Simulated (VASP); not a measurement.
# ZnBi2C (chalcopyrite type (invented)) (I-42d) in VASP: single point with PBE

Aim: the single point of ZnBi2C (chalcopyrite type (invented)) with PBE.

Program: VASP 6.6.1. These are calculated values, not measurements. Logs are shortened: lines on timing, memory, paths and dates and some standing lists are left out, and cuts for length are marked.

## 1. The cell of the first run

The structure is tetragonal, space group I-42d (No. 122). The conventional cell has a = 5.774 Å, b = 5.774 Å, c = 11.547 Å, α = 90.00°, β = 90.00°, γ = 90.00°. Within 3.3 Å of Zn (site symmetry -4) lie 4 Bi at 2.50 Å. Within 3.3 Å of C (site symmetry -4) lie 4 Bi at 2.50 Å. Within 3.3 Å of Bi (site symmetry 2) lie 2 Zn at 2.50 Å and 2 C at 2.50 Å.

## 2. Single point, PBE

Input file INCAR:

```
SYSTEM = ZnBi2C
  ALGO = Normal
  EDIFF = 1E-6
  ENCUT = 520
  GGA = PE
  ISIF = 2
  ISMEAR = 0
  LASPH = .TRUE.
  LCHARG = .FALSE.
  LREAL = .FALSE.
  LWAVE = .FALSE.
  NBANDS = 56
  NELM = 60
  PREC = Accurate
  SIGMA = 0.1
```

Input file KPOINTS:

```
k-points
0
G
  4 4 4
  0 0 0
```

Input file POSCAR:

```
ZnBi2C
1.0
   -2.8867500000      2.8867500000      5.7735000000
    2.8867500000     -2.8867500000      5.7735000000
    2.8867500000      2.8867500000     -5.7735000000
Zn C Bi
2 2 4
Direct
    0.0000000000      0.0000000000      0.0000000000
    0.7500000000      0.2500000000      0.5000000000
    0.5000000000      0.5000000000      0.0000000000
    0.2500000000      0.7500000000      0.5000000000
    0.3750000000      0.8750000000      0.0000000000
    0.8750000000      0.3750000000      0.0000000000
    0.1250000000      0.1250000000      0.5000000000
    0.6250000000      0.6250000000      0.5000000000
```

Potentials or basis: VASP PAW PBE potentials, release 64 (Zn, C, Bi_d).

The run is started by

```
cat potpaw_PBE.64/Zn/POTCAR potpaw_PBE.64/C/POTCAR potpaw_PBE.64/Bi_d/POTCAR > POTCAR
mpirun -np 1 vasp_std > vasp.out
```

OUTCAR:

```text
SYSTEM = ZnBi2C
   EDIFF = 1E-6
   ENCUT = 520
   GGA = PE
   ISIF = 2
   ISMEAR = 0
   LASPH = .TRUE.
   LREAL = .FALSE.
   NELM = 60
   PREC = Accurate

 ion  position               nearest neighbor table
   1  0.000  0.000  0.000-   5 2.50   6 2.50   7 2.50   8 2.50
   2  0.750  0.250  0.500-   6 2.50   7 2.50   8 2.50   5 2.50
   3  0.500  0.500  0.000-   5 2.50   6 2.50   8 2.50   7 2.50
   4  0.250  0.750  0.500-   5 2.50   7 2.50   8 2.50   6 2.50
   5  0.375  0.875  0.000-   1 2.50   2 2.50   3 2.50   4 2.50
   6  0.875  0.375  0.000-   1 2.50   3 2.50   4 2.50   2 2.50
   7  0.125  0.125  0.500-   2 2.50   3 2.50   4 2.50   1 2.50
   8  0.625  0.625  0.500-   1 2.50   2 2.50   4 2.50   3 2.50

  LATTYP: Found a body centered tetragonal cell.
 ALAT       =     5.7735000000
 C/A-ratio  =     2.0000000000

  Lattice vectors:

 A1 = (  -2.8867500000,   2.8867500000,   5.7735000000)
 A2 = (   2.8867500000,  -2.8867500000,   5.7735000000)
 A3 = (   2.8867500000,   2.8867500000,  -5.7735000000)

Analysis of symmetry for initial positions (statically):
=====================================================================
 Subroutine PRICEL returns:
 Original cell was already a primitive cell.

 Routine SETGRP: Setting up the symmetry group for a
 body centered tetragonal supercell.

 Subroutine GETGRP returns: Found  8 space group operations
 (whereof  4 operations were pure point group operations)
 out of a pool of 16 trial point group operations.

The static configuration has the point symmetry S_4 .
 The point group associated with its full space group is D_2d.

Analysis of symmetry for dynamics (positions and initial velocities):
=====================================================================
 Subroutine PRICEL returns:
 Original cell was already a primitive cell.

 Routine SETGRP: Setting up the symmetry group for a
 body centered tetragonal supercell.

 Subroutine GETGRP returns: Found  8 space group operations
 (whereof  4 operations were pure point group operations)
 out of a pool of 16 trial point group operations.

The dynamic configuration has the point symmetry S_4 .
 The point group associated with its full space group is D_2d.

 Subroutine INISYM returns: Found  8 space group operations
 (whereof  4 operations are pure point group operations),
 and found     1 'primitive' translations

----------------------------------------------------------------------------------------

                                     Primitive cell

  volume of cell :     192.4498

  direct lattice vectors                    reciprocal lattice vectors
    -2.886750000  2.886750000  5.773500000     0.000000000  0.173205162  0.086602581
     2.886750000 -2.886750000  5.773500000     0.173205162  0.000000000  0.086602581
     2.886750000  2.886750000 -5.773500000     0.173205162  0.173205162  0.000000000

  length of vectors
     7.071064515  7.071064515  7.071064515     0.193649258  0.193649258  0.244949088

  position of ions in fractional coordinates (direct lattice)
     0.000000000  0.000000000  0.000000000
     0.750000000  0.250000000  0.500000000
     0.500000000  0.500000000  0.000000000
     0.250000000  0.750000000  0.500000000
     0.375000000  0.875000000  0.000000000
     0.875000000  0.375000000  0.000000000
     0.125000000  0.125000000  0.500000000
     0.625000000  0.625000000  0.500000000

  ion indices of the primitive-cell ions
   primitive index   ion index
                 1           1
                 2           2
                 3           3
                 4           4
                 5           5
                 6           6
                 7           7
                 8           8

----------------------------------------------------------------------------------------

 KPOINTS: k-points

Automatic generation of k-mesh.
 Grid dimensions read from file:
 generate k-points for:    4    4    4

 Generating k-lattice:

  Cartesian coordinates                     Fractional coordinates (reciprocal lattice)
     0.000000000  0.043301290  0.021650645     0.250000000  0.000000000  0.000000000
     0.043301290  0.000000000  0.021650645     0.000000000  0.250000000  0.000000000
     0.043301290  0.043301290  0.000000000     0.000000000  0.000000000  0.250000000

  Length of vectors
     0.048412314  0.048412314  0.061237272

  Shift w.r.t. Gamma in fractional coordinates (k-lattice)
     0.000000000  0.000000000  0.000000000

 Subroutine IBZKPT returns following result:
 ===========================================

 Found     13 irreducible k-points:

 Following reciprocal coordinates:
            Coordinates               Weight
  0.000000  0.000000  0.000000      1.000000
  0.250000  0.000000  0.000000      8.000000
  0.500000  0.000000  0.000000      4.000000
  0.250000  0.250000  0.000000      8.000000
  0.500000  0.250000 -0.000000     16.000000
 -0.250000  0.250000  0.000000      4.000000
  0.500000  0.500000  0.000000      2.000000
  0.250000  0.250000  0.250000      2.000000
 -0.250000  0.250000  0.250000      4.000000
  0.500000  0.500000  0.250000      4.000000
 -0.250000  0.500000  0.250000      8.000000
 -0.250000 -0.250000  0.250000      2.000000
  0.500000  0.500000  0.500000      1.000000
   k-points           NKPTS =     13   k-points in BZ     NKDIM =     13   number of bands    NBANDS=     56
   number of dos      NEDOS =    301   number of ions     NIONS =      8
   total plane-waves  NPLWV = 157464
   dimension x,y,z NGX =    54 NGY =   54 NGZ =   54
   dimension x,y,z NGXF=   108 NGYF=  108 NGZF=  108
   ions per type =               2   2   4
   NGX,Y,Z   is equivalent  to a cutoff of  12.70, 12.70, 12.70 a.u.
   NGXF,Y,Z  is equivalent  to a cutoff of  25.39, 25.39, 25.39 a.u.
 SYSTEM =  ZnBi2C
   PREC   = accura    normal or accurate (medium, high low for compatibility)
   ISTART =      0    job   : 0-new  1-cont  2-samecut
   ICHARG =      2    charge: 1-file 2-atom 10-const
   ISPIN  =      1    spin polarized calculation?
   LNONCOLLINEAR =      F non collinear calculations
   LSORBIT =      F    spin-orbit coupling
   LASPH  =      T    aspherical Exc in radial PAW
   ENCUT  =  520.0 eV  38.22 Ry    6.18 a.u.  13.15 13.15 13.15*2*pi/ulx,y,z
   NELM   =     60;   NELMIN=  2; NELMDL= -5     # of ELM steps
   EDIFF  = 0.1E-05   stopping-criterion for ELM
   LREAL  =      F    real-space projection
   EDIFFG = 0.1E-04   stopping-criterion for IOM
   NSW    =      0    number of steps for IOM
   IBRION =     -1    ionic relax: 0-MD 1-quasi-New 2-CG
   NFREE  =      0    steps in history (QN), initial steepest desc. (CG)
   ISIF   =      2    stress and relaxation
   ISYM   =      2    0-nonsym 1-usesym 2-fastsym
   POTIM  = 0.5000    time-step for ionic-motion
   TEBEG  =    0.0;   TEEND  =   0.0 temperature during run
   PSTRESS=    0.0 pullay stress
   NELECT =      92.0000    total number of electrons
   NUPDOWN=      -1.0000    fix difference up-down
   EMIN   =  10.00;   EMAX   =-10.00  energy-range for DOS
   EFERMI =   0.00;   METHOD = LEGACY
   ISMEAR =     0;   SIGMA  =   0.10  broadening in eV -4-tet -1-fermi 0-gaus
   EFERMI_NEDOS =   21; number of points for ismear=-14 and -15
   IALGO  =     38    algorithm
   IMIX   =      4    mixing-type and parameters
     AMIX     =   0.40;   BMIX     =  1.00
     AMIX_MAG =   1.60;   BMIX_MAG =  1.00
  volume/ion in A,a.u.               =      24.06       162.34
  Fermi-wavevector in a.u.,A,eV,Ry     =   1.280064  2.418970 22.294006  1.638563
  Thomas-Fermi vector in A             =   2.412513
   LORBIT       =      0    0 simple, 1 ext, 2 COOP (PROOUT), +10 PAW based schemes
   GGA     = PE    functional components
   LHFCALC =     F    Hartree Fock is set to
   AEXX    =    0.0000 exact exchange contribution
   IVDW    =     0    specifies the selected vdW correction
   LEPSILON=     F    determine dielectric tensor
   LRPA    =     F    only Hartree local field effects (RPA)
 non-spin polarized calculation
 Gauss-broadening in eV      SIGMA  =   0.10
  energy-cutoff  :      520.00
  volume of cell :      192.45
 maximum number of plane-waves:      5224
 NGX is ok and might be reduce to    54
   NGX = 27   NGY = 27   NGZ = 27

 number of electron      92.0000004 magnetization

 Free energy of the ion-electron system (eV)
  ---------------------------------------------------
  ext. energy  EPLUGINS =         0.00000000
  ---------------------------------------------------
  free energy    TOTEN  =       -27.56926621 eV

  energy without entropy =      -27.56269347  energy(sigma->0) =      -27.56597984

 E-fermi :   5.4554     XC(G=0):  -9.7645

 val. band max:        5.4507652980   @ k =  -0.2500   0.2500   0.0000
 cond. band min:       5.5867285529   @ k =   0.2500   0.2500   0.0000
 fundamental gap:      0.1359632549
 Fermi energy:         5.4553663310

 k-point     1 :       0.0000    0.0000    0.0000
  band No.  band energies     occupation
      1     -17.4377      2.00000
      2     -17.4218      2.00000
      3     -17.4200      2.00000
      4     -17.4181      2.00000
      5     -17.4181      2.00000
      6     -17.4009      2.00000
[... 48 lines left out ...]
     55       9.6976      0.00000
     56      10.1747      0.00000

 k-point     2 :       0.2500    0.0000    0.0000
  band No.  band energies     occupation
      1     -17.4320      2.00000
      2     -17.4217      2.00000
      3     -17.4198      2.00000
      4     -17.4184      2.00000
      5     -17.4136      2.00000
      6     -17.4017      2.00000
[... 48 lines left out ...]
     55       9.9556      0.00000
     56      10.4094      0.00000

 k-point     3 :       0.5000    0.0000    0.0000
  band No.  band energies     occupation
      1     -17.4257      2.00000
      2     -17.4249      2.00000
      3     -17.4178      2.00000
      4     -17.4173      2.00000
      5     -17.4012      2.00000
      6     -17.4003      2.00000
[... 523 lines left out ...]
 k-point    12 :      -0.2500   -0.2500    0.2500
  band No.  band energies     occupation
      1     -17.4383      2.00000
      2     -17.4314      2.00000
      3     -17.4266      2.00000
      4     -17.4136      2.00000
      5     -17.4136      2.00000
      6     -17.4102      2.00000
[... 48 lines left out ...]
     55       9.4532      0.00000
     56       9.4532      0.00000

 k-point    13 :       0.5000    0.5000    0.5000
  band No.  band energies     occupation
      1     -17.4412      2.00000
      2     -17.4412      2.00000
      3     -17.4201      2.00000
      4     -17.4201      2.00000
      5     -17.4071      2.00000
      6     -17.4071      2.00000
[... 48 lines left out ...]
     55      10.2862      0.00000
     56      10.2862      0.00000

------------------------ aborting loop because EDIFF is reached ----------------------------------------

  FORCE on cell =-STRESS in cart. coord.  units (eV):
  Direction    XX          YY          ZZ          XY          YZ          ZX
  --------------------------------------------------------------------------------------
  -------------------------------------------------------------------------------------
  Total        5.1874914      5.1874914      5.5904088      0.0000000     -0.0000000      0.0000000
  in kB       43.1867441     43.1867441     46.5410994      0.0000000     -0.0000000      0.0000000
  external PRESSURE =      44.3048625 kB  Pullay stress =       0.0000000 kB

 VOLUME and BASIS-vectors are now :
 -----------------------------------------------------------------------------
  energy-cutoff  :      520.00
  volume of cell :      192.45
      direct lattice vectors                 reciprocal lattice vectors
    -2.886750000  2.886750000  5.773500000     0.000000000  0.173205162  0.086602581
     2.886750000 -2.886750000  5.773500000     0.173205162  0.000000000  0.086602581
     2.886750000  2.886750000 -5.773500000     0.173205162  0.173205162  0.000000000

 POSITION                                       TOTAL-FORCE (eV/Angst)
 -----------------------------------------------------------------------------------
      0.00000      0.00000      0.00000        -0.000000     -0.000000      0.000000
     -0.00000      2.88675      2.88675        -0.000000     -0.000000      0.000000
      0.00000      0.00000      5.77350        -0.000000     -0.000000      0.000000
      2.88675     -0.00000      2.88675        -0.000000     -0.000000     -0.000000
      1.44338     -1.44338      7.21688        -2.865251     -0.000000      0.000000
     -1.44338      1.44338      7.21688         2.865251     -0.000000     -0.000000
      1.44338      1.44338     -1.44338         0.000000      2.865251     -0.000000
      1.44338      1.44338      4.33012        -0.000000     -2.865251      0.000000
 -----------------------------------------------------------------------------------
    total drift:                               -0.000004     -0.000004      0.000001

  FREE ENERGIE OF THE ION-ELECTRON SYSTEM (eV)
  ---------------------------------------------------
  free  energy   TOTEN  =       -27.5692662123 eV

  energy  without entropy=      -27.5626934704  energy(sigma->0) =      -27.56597984
```

Wall time 4.2 min (1 thread of Intel Xeon Platinum 8488C (Sapphire Rapids), shared host); peak memory 0.45 GiB.

What came out:

| Item | Value |
| --- | --- |
| Free energy | -27.5693 eV |
| Pressure | 4.4 GPa |
| Largest force | 2.865 eV/Å |
| Band gap on the k mesh | zero (bands 46 and 47 overlap by 0.37 eV) |

Forces in eV/Å, atoms in the order of the input:
```
Zn   0.000  0.000  0.000
Zn   0.000  0.000  0.000
C    0.000  0.000  0.000
C    0.000  0.000  0.000
Bi  -2.865  0.000  0.000
Bi   2.865  0.000  0.000
Bi   0.000  2.865  0.000
Bi   0.000 -2.865  0.000
```

Caveat: the cell stands under pressure; spin-orbit coupling is left out, which moves the levels of the heavy elements; forces of over 1 eV/Å act on the atoms, so gaps and moduli don't describe the material at rest.
